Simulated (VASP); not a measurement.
# NiTe2 (Melonite) with PBEsol + U: from relaxation to properties, part 5 of 11

What structure and properties does PBEsol + U give NiTe2 (Melonite), and how near are they to the measured ones? The start is a cell from a database of measured crystal structures.

VASP 6.6.1, plane waves and PAW; the level of theory is named at each step.

Still holding for the runs below: The k-mesh is coarse for a metal. A U on the itinerant d states of such a compound is hard to justify; it moves the bands at the Fermi level.

So far. Step 5 (Magnetic order: antiferromagnetic, q = (1/2, 1/2, 0)): The energy lies +6.1 meV an atom from the first pattern, a difference of sampling, since both runs hold the same state. The moments fall under 0.1 μB, and the mesh shows no gap. Step 6 (The orders side by side): All patterns lost their moments. Runs that ended non-magnetic differ by up to 9.0 meV an atom among themselves, which is the error from the unlike meshes of the cells. The session goes on with moments started at or near zero.

The database entry behind the starting cell differs from later determinations by our own check (c about 0.7 % long), so it need not match the best structure at ambient conditions.

### 7. Relaxing cell and atoms (PBEsol + U)

This step: PBEsol, DFT+U (Ni d 5 eV), zero-moment start; plane waves and PAW (Ni, Te) (VASP 6.6.1).

System of this step: NiTe2 (Melonite). It takes space group P-3m1 (No. 164, trigonal). Conventional cell: a = 3.861 Å, b = 3.861 Å, c = 5.297 Å, α = 90.00°, β = 90.00°, γ = 120.00°. Nearest to Ni lie 6 Te at 2.59 Å. Te has 3 Ni at 2.59 Å nearest. Farther neighbours and most contacts between anions are not listed.

Properties are meant for the cell that this level of theory prefers, so cell and atoms are relaxed first (ISIF = 3) until forces and stress are small; EDIFFG sets the threshold.

Contents of INCAR:

```
SYSTEM = NiTe2
PREC = Accurate
ENCUT = 400
EDIFF = 1E-06
NELM = 100
ISMEAR = 0
SIGMA = 0.05
LREAL = .FALSE.
ALGO = Normal
GGA = PS
NBANDS = 18
ISPIN = 2
MAGMOM = 0 -0 -0
LDAU = .TRUE.
LDAUTYPE = 2
LDAUL = 2 -1
LDAUU = 5 0
LDAUJ = 0 0
LDAUPRINT = 1
LASPH = .TRUE.
LMAXMIX = 4
LORBIT = 11
LWAVE = .FALSE.
LCHARG = .FALSE.
KPAR = 8
IBRION = 2
NSW = 60
ISIF = 3
EDIFFG = -0.01
```

Contents of POSCAR:

```
NiTe2
1.0
    3.8610000000      0.0000000000      0.0000000000
   -1.9305000000      3.3437240840      0.0000000000
    0.0000000000      0.0000000000      5.2970000000
Ni Te
1 2
Direct
    0.0000000000      0.0000000000      0.0000000000
    0.3333333333      0.6666666667      0.2500000000
    0.6666666667      0.3333333333      0.7500000000
```

Contents of KPOINTS:

```
Automatic mesh
0
Gamma
8 8 5
0 0 0
```

PAW data sets: Ni and Te (PBE family, release 64).

Run with:

```sh
$ mpirun -np 8 vasp_std
```

Log:

```text
[banner, memory and clock lines left out]
running    8 mpi-ranks, on    1 nodes
 distrk:  each k-point on    1 cores,    8 groups
 distr:  one band on    1 cores,    1 groups

 POSCAR found type information on POSCAR NiTe
 POSCAR found :  2 types and       3 ions
 [... a notice as in an earlier step ...]

 [... a notice as in an earlier step ...]

 LDA part: xc-table for (Slater+PW92), standard interpolation
 POSCAR, INCAR and KPOINTS ok, starting setup
 FFT: planning ... GRIDC
 FFT: planning ... GRID_SOFT
 FFT: planning ... GRID
 WAVECAR not read
 entering main loop
       N       E                     dE             d eps       ncg     rms          rms(c)
DAV:   1     0.101660620784E+03    0.10166E+03   -0.78283E+03  2896   0.920E+02
DAV:   2    -0.465799179137E+01   -0.10632E+03   -0.10213E+03  3108   0.206E+02
DAV:   3    -0.111042666546E+02   -0.64463E+01   -0.63729E+01  3498   0.604E+01
DAV:   4    -0.112235327271E+02   -0.11927E+00   -0.11917E+00  3706   0.789E+00
DAV:   5    -0.112259710987E+02   -0.24384E-02   -0.24383E-02  3564   0.108E+00    0.113E+01
DAV:   6    -0.113502072055E+02   -0.12424E+00   -0.34544E+00  3102   0.347E+01    0.819E+00
DAV:   7    -0.111005009324E+02    0.24971E+00   -0.28121E+00  3600   0.370E+01    0.583E+00
DAV:   8    -0.109743488667E+02    0.12615E+00   -0.81879E-01  3154   0.165E+01    0.120E+00
DAV:   9    -0.109800383629E+02   -0.56895E-02   -0.51238E-02  3196   0.256E+00    0.370E-01
DAV:  10    -0.109800091872E+02    0.29176E-04   -0.44265E-03  4244   0.107E+00    0.117E-01
DAV:  11    -0.109801426137E+02   -0.13343E-03   -0.10276E-03  3270   0.235E-01    0.809E-02
DAV:  12    -0.109801286642E+02    0.13950E-04   -0.83088E-05  3538   0.144E-01    0.527E-02
DAV:  13    -0.109801653110E+02   -0.36647E-04   -0.39514E-05  4200   0.120E-01    0.202E-02
DAV:  14    -0.109801706673E+02   -0.53563E-05   -0.10444E-05  3472   0.328E-02    0.196E-02
DAV:  15    -0.109801654204E+02    0.52469E-05   -0.10300E-05  2178   0.436E-02    0.139E-02
DAV:  16    -0.109801644594E+02    0.96103E-06   -0.10619E-05  3036   0.377E-02    0.933E-03
DAV:  17    -0.109801651493E+02   -0.68987E-06   -0.19110E-06  1954   0.176E-02
   1 F= -.10980165E+02 E0= -.10977618E+02  d E =-.109802E+02  mag=     0.0000
 curvature:   0.00 expect dE= 0.000E+00 dE for cont linesearch  0.000E+00
 trial: gam= 0.00000 g(F)=  0.927E-02 g(S)=  0.241E+00 ort = 0.000E+00 (trialstep = 0.100E+01)
 search vector abs. value=  0.251E+00
 bond charge predicted
       N       E                     dE             d eps       ncg     rms          rms(c)
DAV:   1    -0.149850478105E+02   -0.40049E+01   -0.40157E+01  3218   0.976E+01    0.210E+01
DAV:   2    -0.238597305102E+02   -0.88747E+01   -0.12458E+02  3080   0.207E+02    0.332E+01
DAV:   3    -0.119997573674E+02    0.11860E+02   -0.23924E+01  3508   0.108E+02    0.789E+00
DAV:   4    -0.110034843873E+02    0.99627E+00   -0.46536E+00  3818   0.397E+01    0.382E+00
DAV:   5    -0.110119943707E+02   -0.85100E-02   -0.91388E-01  3172   0.720E+00    0.294E+00
DAV:   6    -0.110089854017E+02    0.30090E-02   -0.19097E-02  4036   0.156E+00    0.279E+00
DAV:   7    -0.110088122231E+02    0.17318E-03   -0.39261E-03  3556   0.735E-01    0.226E+00
DAV:   8    -0.110046395070E+02    0.41727E-02   -0.24459E-02  3230   0.311E+00    0.416E-01
DAV:   9    -0.110047892824E+02   -0.14978E-03   -0.16477E-03  3186   0.259E-01    0.295E-01
DAV:  10    -0.110047677079E+02    0.21574E-04   -0.34850E-05  3552   0.491E-02    0.248E-01
DAV:  11    -0.110047491000E+02    0.18608E-04   -0.11844E-04  3592   0.959E-02    0.139E-01
DAV:  12    -0.110047508828E+02   -0.17828E-05   -0.92430E-06  3122   0.295E-02    0.706E-02
DAV:  13    -0.110047526350E+02   -0.17522E-05   -0.19718E-06  1600   0.226E-02    0.124E-02
DAV:  14    -0.110047525052E+02    0.12982E-06   -0.10160E-06  1544   0.215E-02
   2 F= -.11004753E+02 E0= -.11003091E+02  d E =-.245874E-01  mag=     0.0000
[... from here on, the cycles between the ionic steps are left out ...]
   3 F= -.11053737E+02 E0= -.11051799E+02  d E =-.735719E-01  mag=    -0.0000
   4 F= -.11053733E+02 E0= -.11051805E+02  d E =-.735680E-01  mag=    -0.0000
   5 F= -.11056594E+02 E0= -.11055174E+02  d E =-.286122E-02  mag=    -0.0000
   6 F= -.11060080E+02 E0= -.11059216E+02  d E =-.634670E-02  mag=    -0.0000
   7 F= -.11059854E+02 E0= -.11059013E+02  d E =-.612068E-02  mag=    -0.0000
   8 F= -.11060029E+02 E0= -.11059173E+02  d E =-.629582E-02  mag=    -0.0000
   9 F= -.11060187E+02 E0= -.11059321E+02  d E =-.157566E-03  mag=    -0.0000
  10 F= -.11060471E+02 E0= -.11059615E+02  d E =-.442508E-03  mag=    -0.0000
 curvature:  -0.43 expect dE=-0.273E-03 dE for cont linesearch -0.129E-06
 trial: gam= 0.54307 g(F)=  0.208E-03 g(S)=  0.434E-03 ort =-0.192E-04 (trialstep = 0.134E+01)
 search vector abs. value=  0.979E-03
 bond charge predicted
       N       E                     dE             d eps       ncg     rms          rms(c)
DAV:   1    -0.110622572945E+02   -0.17857E-02   -0.52927E-02  3164   0.174E+00    0.291E-01
DAV:   2    -0.110632105382E+02   -0.95324E-03   -0.18577E-02  3648   0.255E+00    0.451E-01
DAV:   3    -0.110611130145E+02    0.20975E-02   -0.10586E-02  3184   0.200E+00    0.125E-01
DAV:   4    -0.110609003633E+02    0.21265E-03   -0.67920E-04  3440   0.293E-01    0.387E-02
DAV:   5    -0.110608961890E+02    0.41744E-05   -0.78595E-05  3768   0.105E-01    0.125E-02
DAV:   6    -0.110608958001E+02    0.38885E-06   -0.80522E-06  3196   0.246E-02
  11 F= -.11060896E+02 E0= -.11059985E+02  d E =-.424305E-03  mag=    -0.0000
 trial-energy change:   -0.000424  1 .order   -0.000419   -0.000847    0.000009
 step:   1.3292(harm=  1.3288)  dis= 0.00430  next Energy=   -11.060896 (dE=-0.424E-03)
 reached required accuracy - stopping structural energy minimisation
```

It took 3 min on 8 MPI ranks of AMD EPYC 7R43, shared host; peak memory 1.8 GiB; 19 min of CPU time.

Parts of OUTCAR (step 7):

```text
   k-points           NKPTS =     40   k-points in BZ     NKDIM =     40   number of bands    NBANDS=     18

   NELECT =      22.0000    total number of electrons

atom =   1  type =  1  l = 2

 onsite density matrix

spin component  1

  0.8811  0.0000  0.0000  0.0693  0.0000
  0.0000  0.8348 -0.0000 -0.0000  0.0693
  0.0000 -0.0000  0.9265  0.0000 -0.0000
  0.0693 -0.0000  0.0000  0.8348  0.0000
  0.0000  0.0693 -0.0000  0.0000  0.8811

spin component  2

 occupancies and eigenvectors

  o =  0.7849  v =  0.0000 -0.8114  0.0000 -0.0000  0.5845  0.0000  0.0000  0.0000  0.0000  0.0000      0.0000  0.0000  0.0000  0.0000  0.0000  0.0000  0.0000  0.0000  0.0000  0.0000
  o =  0.7849  v =  0.5845  0.0000 -0.0000 -0.8114 -0.0000  0.0000  0.0000  0.0000  0.0000  0.0000      0.0000  0.0000  0.0000  0.0000  0.0000  0.0000  0.0000  0.0000  0.0000  0.0000
  o =  0.7849  v =  0.0000  0.0000  0.0000  0.0000  0.0000  0.0000  0.8114 -0.0000  0.0000 -0.5845      0.0000  0.0000  0.0000  0.0000  0.0000  0.0000  0.0000  0.0000  0.0000  0.0000
  o =  0.7849  v =  0.0000  0.0000  0.0000  0.0000  0.0000 -0.5845  0.0000  0.0000  0.8114  0.0000      0.0000  0.0000  0.0000  0.0000  0.0000  0.0000  0.0000  0.0000  0.0000  0.0000
  o =  0.9265  v =  0.0000 -0.0000 -1.0000  0.0000 -0.0000  0.0000  0.0000  0.0000  0.0000  0.0000      0.0000  0.0000  0.0000  0.0000  0.0000  0.0000  0.0000  0.0000  0.0000  0.0000
  o =  0.9265  v =  0.0000  0.0000  0.0000  0.0000  0.0000  0.0000 -0.0000 -1.0000  0.0000 -0.0000      0.0000  0.0000  0.0000  0.0000  0.0000  0.0000  0.0000  0.0000  0.0000  0.0000
  o =  0.9310  v = -0.0000 -0.5845  0.0000 -0.0000 -0.8114  0.0000  0.0000  0.0000  0.0000  0.0000      0.0000  0.0000  0.0000  0.0000  0.0000  0.0000  0.0000  0.0000  0.0000  0.0000
  o =  0.9310  v =  0.8114 -0.0000  0.0000  0.5845 -0.0000  0.0000  0.0000  0.0000  0.0000  0.0000      0.0000  0.0000  0.0000  0.0000  0.0000  0.0000  0.0000  0.0000  0.0000  0.0000
  o =  0.9310  v =  0.0000  0.0000  0.0000  0.0000  0.0000  0.0000 -0.5845  0.0000  0.0000 -0.8114      0.0000  0.0000  0.0000  0.0000  0.0000  0.0000  0.0000  0.0000  0.0000  0.0000
  o =  0.9310  v =  0.0000  0.0000  0.0000  0.0000  0.0000 -0.8114  0.0000 -0.0000 -0.5845 -0.0000      0.0000  0.0000  0.0000  0.0000  0.0000  0.0000  0.0000  0.0000  0.0000  0.0000

 E-fermi :   8.8011

 spin component 1
 k-point     1 :       0.0000    0.0000    0.0000
  band No.  band energies     occupation
    ...
      4       4.6556      1.00000
      5       4.6556      1.00000
      6       5.8062      1.00000
      7       5.8062      1.00000
      8       6.3017      1.00000
      9       9.3094      0.00000
     10       9.3094      0.00000
     11       9.6790      0.00000
     12       9.6790      0.00000
     13      11.5923      0.00000
    ...

 k-point     2 :       0.1250   -0.0000    0.0000
  band No.  band energies     occupation
    ...
      6       5.7489      1.00000
      7       5.7687      1.00000
      8       6.2456      1.00000
      9       7.7135      1.00000
     10       8.3452      1.00000
     11       9.4040      0.00000
     12      10.4546      0.00000
     13      11.2940      0.00000
     14      13.3341      0.00000
     15      14.6440      0.00000
    ...

  Total        0.0284803      0.0284803      0.0131191      0.0000000      0.0000000      0.0000000
  in kB        0.7177879      0.7177879      0.3306395      0.0000000      0.0000000      0.0000000
  external PRESSURE =       0.5887384 kB  Pullay stress =       0.0000000 kB

 POSITION                                       TOTAL-FORCE (eV/Angst)
 -----------------------------------------------------------------------------------
      1.89645      3.28474      5.10254        -0.000000     -0.000000      0.000000
     -0.00000      2.18983      1.29169        -0.000000     -0.000000      0.005298
      1.89645      1.09491      3.81085         0.000000      0.000000     -0.005298
 -----------------------------------------------------------------------------------
    total drift:                               -0.000000      0.000000      0.000000

  FREE ENERGIE OF THE ION-ELECTRON SYSTEM (eV)
  ---------------------------------------------------
  free  energy   TOTEN  =       -11.0608958001 eV

  energy  without entropy=      -11.0590739121  energy(sigma->0) =      -11.05998486

 reached required accuracy - stopping structural energy minimisation

 magnetization (x)
# of ion       s       p       d       tot
------------------------------------------
    1       -0.000   0.000  -0.000  -0.000
    2       -0.000   0.000  -0.000   0.000
    3       -0.000   0.000  -0.000   0.000
--------------------------------------------------
tot         -0.000   0.000  -0.000  -0.000

[... 5 parts as in an earlier step ...]

[... 11 further parts left out ...]
```

This run allows spin, but its moments start at zero, where symmetry between the spins tends to hold them, although Ni can carry a moment. The run keeps the 12 symmetry operations of its start, so it cannot find a distortion of lower symmetry.

Relaxation path:

```csv
step,energy less that of the first step (eV),largest force (eV/Å),pressure (GPa),volume (Å³)
1,0.0000,0.3099,-5.24,68.38
2,-0.0246,0.6048,5.10,61.27
3,-0.0736,0.1660,-0.21,64.30
4,-0.0736,0.1766,-0.04,64.22
5,-0.0764,0.1400,-0.03,64.00
6,-0.0799,0.0327,-0.22,63.33
7,-0.0797,0.0545,0.25,63.25
8,-0.0799,0.0380,0.31,63.31
9,-0.0800,0.0547,-0.51,63.86
10,-0.0803,0.0464,-0.19,63.61
11,-0.0807,0.0053,0.06,63.57
```

```
conventional cell, symmetrised  before  after  change
                         a (Å)   3.861  3.793  -1.8 %
                         b (Å)   3.861  3.793  -1.8 %
                         c (Å)   5.297  5.103  -3.7 %
              volume (Å³/atom)   22.79  21.19  -7.0 %
```

The atoms that moved most (Å, as changes of fractional coordinates times the final cell):

| atom | dx | dy | dz | length |
| --- | --- | --- | --- | --- |
| Te2 | 0.000 | 0.000 | 0.016 | 0.016 |
| Te3 | 0.000 | 0.000 | -0.016 | 0.016 |

The relaxed structure:

```xyz
3
Lattice="3.7929 0.0000 0.0000 -1.8964 3.2847 0.0000 0.0000 0.0000 5.1025" Properties=species:S:1:pos:R:3 pbc="T T T"
Ni    0.0000    0.0000    0.0000
Te    0.0000    2.1898    1.2917
Te    1.8964    1.0949    3.8109
```

This step gave:

```
electrons                       : 22
bands                           : 18
irreducible k-points            : 40
symmetry operations             : 12
free energy (TOTEN)             : -11.06 eV
energy at zero smearing         : -11.06 eV
Fermi energy                    : 8.801 eV
pressure                        : 0.05887 GPa
SCF cycles over all ionic steps : 97
```

It ends with a largest force of 0.005 eV/Å and a pressure of 0.06 GPa.

(Continued in part 6 of 11.)

[Lines on the potential files, build, host, timing and source positions are cut from VASP's logs without a mark.]

[Logs are printed without paths, hosts, clocks, repeated set-up lines and the standing remarks that a program may print on its own settings, such as how far it seeks lower states.]

[Hosts, paths, dates, database ids (printed as entryN), source tags and the programs' standing remarks are cut or masked in the printed files.]

[A measured line is paired with the nearest computed mode of its activity, which favours agreement.]

[In band tables of VASP the shares of atoms and orbitals are scaled to a sum of 1 inside the atoms' spheres.]
